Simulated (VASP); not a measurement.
A convergence study with VASP on Al$_{2}$Pd (space group Fm-3m): one setting is varied, all else stays as given below, so the limit is that of these other settings.

```xyz
3
Lattice="0.0000 2.9495 2.9495 2.9495 0.0000 2.9495 2.9495 2.9495 0.0000" Properties=species:S:1:pos:R:3 pbc="T T T"
Al     1.4748     1.4748     1.4748
Al     4.4243     4.4243     4.4243
Pd     0.0000     0.0000     0.0000
```

The numbers are results of PBEsol GGA, VASP's PBE PAW potentials (set 64) (plane waves; VASP), not measurements. The tightest run used: 550 eV cut-off, 14×14×14 Monkhorst-Pack mesh, first-order Methfessel-Paxton smearing of 0.10 eV, potentials Al Pd.

| setting | E (eV/atom) | pressure (GPa) | irreducible k-points |
|---|---|---|---|
| 1×1×1 mesh | 0.3673 | 51.90 | 1 |
| 2×2×2 mesh | -5.2117 | 1.31 | 2 |
| 3×3×3 mesh | -5.3290 | -1.13 | 4 |
| 4×4×4 mesh | -5.3176 | -0.56 | 10 |
| 5×5×5 mesh | -5.3114 | -0.56 | 10 |
| 6×6×6 mesh | -5.3290 | -0.76 | 28 |
| 7×7×7 mesh | -5.3172 | -0.57 | 20 |

Q: These are the cheaper rows. Estimate the results at 14×14×14 mesh, and how far the last row shown lies from them.

A: 
| quantity | tightest run | last row shown is off by |
|---|---|---|
| E (eV/atom) | -5.3275 | 0.0103 |
| pressure (GPa) | -0.67 | 0.10 |

The structure comes from a computed database's Al2Pd entry (Fm-3m); how it stands against other phases isn't given here. The cell was not relaxed at this level.
